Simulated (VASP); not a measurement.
# Pa (Fm-3m) in VASP: single point with PBEsol

Aim: the single point of Pa with PBEsol.

Everything below comes from runs of VASP 6.6.1. Logs are shortened: lines on timing, memory, paths and dates and some standing lists are left out, and cuts for length are marked.

## (1) The cell of the first run

The structure is cubic, space group Fm-3m (No. 225). The conventional cell has a = 4.654 Å, b = 4.654 Å, c = 4.654 Å, α = 90.00°, β = 90.00°, γ = 90.00°. Pa (site symmetry m-3m) has 12 Pa at 3.29 Å within 4.3 Å.

This isn't the form of Pa at room conditions, which is tetragonal.

## (2) Single point, PBEsol

INCAR

```
ALGO     = Normal         # electronic algorithm
EDIFF    = 1E-6           # SCF threshold, eV
ENCUT    = 500            # plane-wave cutoff, eV
GGA      = PS             # functional
GGA_COMPAT= F            
ISIF     = 2              # what is computed and relaxed
ISMEAR   = -1             # smearing method
LASPH    = T              # aspherical terms in the spheres
LCHARG   = F              # write CHGCAR
LMAXMIX  = 6              # l up to which the mixer works
LREAL    = F              # projectors in reciprocal space
LWAVE    = F              # write WAVECAR
NBANDS   = 12             # bands
NELM     = 200            # most SCF steps
PREC     = Accurate       # precision mode
SIGMA    = 0.13605693000000002 # smearing width, eV
```

KPOINTS

```
k-points
0
Gamma
  12 12 12
```

POSCAR

```
Pa
1.0
    0.0000000000      2.3271822114      2.3271822114
    2.3271822114      0.0000000000      2.3271822114
    2.3271822114      2.3271822114      0.0000000000
Pa
1
Direct
    0.0000000000      0.0000000000      0.0000000000
```

Potentials or basis: VASP PAW PBE potentials, release 64 (Pa).

Run with:

```sh
$ cat potpaw_PBE.64/Pa/POTCAR > POTCAR
$ mpirun -np 1 vasp_std > vasp.out
```

OUTCAR:

```text
EDIFF = 1E-6
   ENCUT = 500
   GGA = PS
   ISIF = 2
   ISMEAR = -1
   LASPH = T
   LREAL = F
   NELM = 200
   PREC = Accurate

 ion  position               nearest neighbor table
   1  0.000  0.000  0.000-

  LATTYP: Found a face centered cubic cell.
 ALAT       =     4.6543644228

  Lattice vectors:

 A1 = (   0.0000000000,   2.3271822114,   2.3271822114)
 A2 = (   2.3271822114,   0.0000000000,   2.3271822114)
 A3 = (   2.3271822114,   2.3271822114,   0.0000000000)

Analysis of symmetry for initial positions (statically):
=====================================================================
 Subroutine PRICEL returns:
 Original cell was already a primitive cell.

 Routine SETGRP: Setting up the symmetry group for a
 face centered cubic supercell.

 Subroutine GETGRP returns: Found 48 space group operations
 (whereof 48 operations were pure point group operations)
 out of a pool of 48 trial point group operations.

The static configuration has the point symmetry O_h .

Analysis of symmetry for dynamics (positions and initial velocities):
=====================================================================
 Subroutine PRICEL returns:
 Original cell was already a primitive cell.

 Routine SETGRP: Setting up the symmetry group for a
 face centered cubic supercell.

 Subroutine GETGRP returns: Found 48 space group operations
 (whereof 48 operations were pure point group operations)
 out of a pool of 48 trial point group operations.

The dynamic configuration has the point symmetry O_h .

 Subroutine INISYM returns: Found 48 space group operations
 (whereof 48 operations are pure point group operations),
 and found     1 'primitive' translations

----------------------------------------------------------------------------------------

                                     Primitive cell

  volume of cell :      25.2070

  direct lattice vectors                    reciprocal lattice vectors
     0.000000000  2.327182211  2.327182211    -0.214852106  0.214852106  0.214852106
     2.327182211  0.000000000  2.327182211     0.214852106 -0.214852106  0.214852106
     2.327182211  2.327182211  0.000000000     0.214852106  0.214852106 -0.214852106

  length of vectors
     3.291132645  3.291132645  3.291132645     0.372134764  0.372134764  0.372134764

  position of ions in fractional coordinates (direct lattice)
     0.000000000  0.000000000  0.000000000

  ion indices of the primitive-cell ions
   primitive index   ion index
                 1           1

----------------------------------------------------------------------------------------

 KPOINTS: k-points

Automatic generation of k-mesh.
 Grid dimensions read from file:
 generate k-points for:   12   12   12

 Generating k-lattice:

  Cartesian coordinates                     Fractional coordinates (reciprocal lattice)
    -0.017904342  0.017904342  0.017904342     0.083333333  0.000000000  0.000000000
     0.017904342 -0.017904342  0.017904342     0.000000000  0.083333333  0.000000000
     0.017904342  0.017904342 -0.017904342     0.000000000  0.000000000  0.083333333

  Length of vectors
     0.031011230  0.031011230  0.031011230

  Shift w.r.t. Gamma in fractional coordinates (k-lattice)
     0.000000000  0.000000000  0.000000000

 Subroutine IBZKPT returns following result:
 ===========================================

 Found     72 irreducible k-points:

 Following reciprocal coordinates:
            Coordinates               Weight
  0.000000  0.000000  0.000000      1.000000
  0.083333  0.000000  0.000000      8.000000
  0.166667  0.000000  0.000000      8.000000
  0.250000  0.000000  0.000000      8.000000
  0.333333  0.000000  0.000000      8.000000
  0.416667  0.000000  0.000000      8.000000
[... 16 lines left out ...]
  0.500000  0.166667  0.000000     24.000000
 -0.416667  0.166667  0.000000     24.000000
 [... further k-points ...]
   k-points           NKPTS =     72   k-points in BZ     NKDIM =     72   number of bands    NBANDS=     12
   number of dos      NEDOS =    301   number of ions     NIONS =      1
   total plane-waves  NPLWV =  13824
   dimension x,y,z NGX =    24 NGY =   24 NGZ =   24
   dimension x,y,z NGXF=    48 NGYF=   48 NGZF=   48
   ions per type =               1
   NGX,Y,Z   is equivalent  to a cutoff of  12.12, 12.12, 12.12 a.u.
   NGXF,Y,Z  is equivalent  to a cutoff of  24.25, 24.25, 24.25 a.u.
 SYSTEM =  unknown system
   PREC   = accura    normal or accurate (medium, high low for compatibility)
   ISTART =      0    job   : 0-new  1-cont  2-samecut
   ICHARG =      2    charge: 1-file 2-atom 10-const
   ISPIN  =      1    spin polarized calculation?
   LNONCOLLINEAR =      F non collinear calculations
   LSORBIT =      F    spin-orbit coupling
   LASPH  =      T    aspherical Exc in radial PAW
   ENCUT  =  500.0 eV  36.75 Ry    6.06 a.u.   6.00  6.00  6.00*2*pi/ulx,y,z
   NELM   =    200;   NELMIN=  2; NELMDL= -5     # of ELM steps
   EDIFF  = 0.1E-05   stopping-criterion for ELM
   LREAL  =      F    real-space projection
   EDIFFG = 0.1E-04   stopping-criterion for IOM
   NSW    =      0    number of steps for IOM
   IBRION =     -1    ionic relax: 0-MD 1-quasi-New 2-CG
   NFREE  =      0    steps in history (QN), initial steepest desc. (CG)
   ISIF   =      2    stress and relaxation
   ISYM   =      2    0-nonsym 1-usesym 2-fastsym
   POTIM  = 0.5000    time-step for ionic-motion
   TEBEG  =    0.0;   TEEND  =   0.0 temperature during run
   PSTRESS=    0.0 pullay stress
   NELECT =      13.0000    total number of electrons
   NUPDOWN=      -1.0000    fix difference up-down
   EMIN   =  10.00;   EMAX   =-10.00  energy-range for DOS
   EFERMI =   0.00;   METHOD = LEGACY
   ISMEAR =    -1;   SIGMA  =   0.14  broadening in eV -4-tet -1-fermi 0-gaus
   EFERMI_NEDOS =   21; number of points for ismear=-14 and -15
   IALGO  =     38    algorithm
   IMIX   =      4    mixing-type and parameters
     AMIX     =   0.40;   BMIX     =  1.00
     AMIX_MAG =   1.60;   BMIX_MAG =  1.00
  volume/ion in A,a.u.               =      25.21       170.11
  Fermi-wavevector in a.u.,A,eV,Ry     =   1.312851  2.480929 23.450712  1.723579
  Thomas-Fermi vector in A             =   2.443215
   LORBIT       =      0    0 simple, 1 ext, 2 COOP (PROOUT), +10 PAW based schemes
   GGA     = PS    functional components
   LHFCALC =     F    Hartree Fock is set to
   AEXX    =    0.0000 exact exchange contribution
   IVDW    =     0    specifies the selected vdW correction
   LEPSILON=     F    determine dielectric tensor
   LRPA    =     F    only Hartree local field effects (RPA)
 non-spin polarized calculation
  energy-cutoff  :      500.00
  volume of cell :       25.21
 maximum number of plane-waves:       650
   NGX = 13   NGY = 13   NGZ = 13

 number of electron      13.0000000 magnetization

 Free energy of the ion-electron system (eV)
  ---------------------------------------------------
  ext. energy  EPLUGINS =         0.00000000
  ---------------------------------------------------
  free energy    TOTEN  =       -10.26479705 eV

  energy without entropy =      -10.15281701  energy(sigma->0) =      -10.20880703

 E-fermi :  12.8087     XC(G=0): -12.2067

 val. band max:       12.8051014983   @ k =   0.2500   0.0000   0.0000
 cond. band min:      12.8336744755   @ k =   0.4167   0.2500   0.0000
 fundamental gap:      0.0285729772
 Fermi energy:        12.8087230058

 k-point     1 :       0.0000    0.0000    0.0000
  band No.  band energies     occupation
      1     -29.3963      2.00000
      2      -3.9124      2.00000
      3      -3.9124      2.00000
      4      -3.9124      2.00000
      5       7.7732      2.00000
      6      11.9154      1.99719
      7      13.2950      0.05456
      8      13.2950      0.05456
      9      13.2950      0.05456
     10      14.0352      0.00024
     11      14.0352      0.00024
     12      14.0352      0.00024

 k-point     2 :       0.0833    0.0000    0.0000
  band No.  band energies     occupation
      1     -29.3680      2.00000
      2      -4.2512      2.00000
      3      -3.9477      2.00000
      4      -3.9477      2.00000
      5       8.2018      2.00000
      6      11.7396      1.99923
      7      13.2121      0.09805
      8      13.3050      0.05078
      9      13.3050      0.05078
     10      13.9292      0.00053
     11      13.9292      0.00053
     12      14.3200      0.00003

 k-point     3 :       0.1667    0.0000    0.0000
  band No.  band energies     occupation
      1     -29.2896      2.00000
      2      -5.0795      2.00000
      3      -4.0430      2.00000
      4      -4.0430      2.00000
      5       9.1111      2.00000
      6      11.6294      1.99966
      7      13.0045      0.38350
      8      13.3366      0.04046
      9      13.3366      0.04046
     10      13.7512      0.00196
     11      13.7512      0.00196
     12      14.9135      0.00000
[... 286 lines left out ...]
 k-point    23 :       0.5000    0.1667    0.0000
  band No.  band energies     occupation
      1     -28.9162      2.00000
      2      -7.3455      2.00000
      3      -5.0905      2.00000
      4      -4.6570      2.00000
      5      10.2187      2.00000
      6      11.5455      1.99981
      7      13.0199      0.34961
      8      13.4966      0.01267
      9      13.7570      0.00188
     10      14.0139      0.00028
     11      14.4991      0.00001
     12      14.7893      0.00000

 k-point    24 :      -0.4167    0.1667    0.0000
  band No.  band energies     occupation
      1     -28.9084      2.00000
      2      -7.3773      2.00000
      3      -5.2256      2.00000
      4      -4.5670      2.00000
      5      10.3580      2.00000
      6      11.4489      1.99991
      7      13.3035      0.05134
      8      13.4092      0.02395
      9      13.6697      0.00356
     10      14.0979      0.00015
     11      14.6321      0.00000
     12      14.8914      0.00000

 [... further k-points ...]

------------------------ aborting loop because EDIFF is reached ----------------------------------------

  FORCE on cell =-STRESS in cart. coord.  units (eV):
  Direction    XX          YY          ZZ          XY          YZ          ZX
  --------------------------------------------------------------------------------------
  -------------------------------------------------------------------------------------
  Total       -0.6380914     -0.6380914     -0.6380914      0.0000000      0.0000000      0.0000000
  in kB      -40.5576044    -40.5576044    -40.5576044      0.0000000      0.0000000      0.0000000
  external PRESSURE =     -40.5576044 kB  Pullay stress =       0.0000000 kB

 VOLUME and BASIS-vectors are now :
 -----------------------------------------------------------------------------
  energy-cutoff  :      500.00
  volume of cell :       25.21
      direct lattice vectors                 reciprocal lattice vectors
     0.000000000  2.327182211  2.327182211    -0.214852106  0.214852106  0.214852106
     2.327182211  0.000000000  2.327182211     0.214852106 -0.214852106  0.214852106
     2.327182211  2.327182211  0.000000000     0.214852106  0.214852106 -0.214852106

 POSITION                                       TOTAL-FORCE (eV/Angst)
 -----------------------------------------------------------------------------------
      0.00000      0.00000      0.00000        -0.000000      0.000000      0.000000
 -----------------------------------------------------------------------------------
    total drift:                                0.000000     -0.000000     -0.000000

  FREE ENERGIE OF THE ION-ELECTRON SYSTEM (eV)
  ---------------------------------------------------
  free  energy   TOTEN  =       -10.2647970502 eV

  energy  without entropy=      -10.1528170067  energy(sigma->0) =      -10.20880703
```

Wall time 7.2 s (1 thread of Intel Xeon 6975P-C (Granite Rapids), shared host); peak memory 0.16 GiB.

What came out:

```yaml
Free_energy: -10.2648 eV
Pressure: -4.1 GPa
Band_gap_on_the_k_mesh: zero (an odd number of electrons rules out a gap without spin polarisation)
```

Levels at points of the mesh, in eV from the Fermi level:
| k point | band 2 | band 3 | band 4 | band 5 | band 6 | band 7 | band 8 | band 9 | band 10 | band 11 |
| --- | --- | --- | --- | --- | --- | --- | --- | --- | --- | --- |
| (0.00, 0.00, 0.00) | -16.72 | -16.72 | -16.72 | -5.04 | -0.89 | 0.49 | 0.49 | 0.49 | 1.23 | 1.23 |
| (0.50, 0.00, 0.00) | -20.48 | -17.22 | -17.22 | -3.52 | -0.72 | 0.65 | 0.65 | 0.83 | 0.83 | 1.50 |
| (0.50, 0.50, 0.00) | -20.22 | -18.13 | -18.13 | -4.10 | -3.29 | 0.78 | 1.08 | 1.08 | 1.34 | 1.80 |

Caveat: the cell stands under tension; the PAW data sets were made with another functional, which shifts forces and pressure a little; spin-orbit coupling is left out, which moves the levels of the heavy elements.
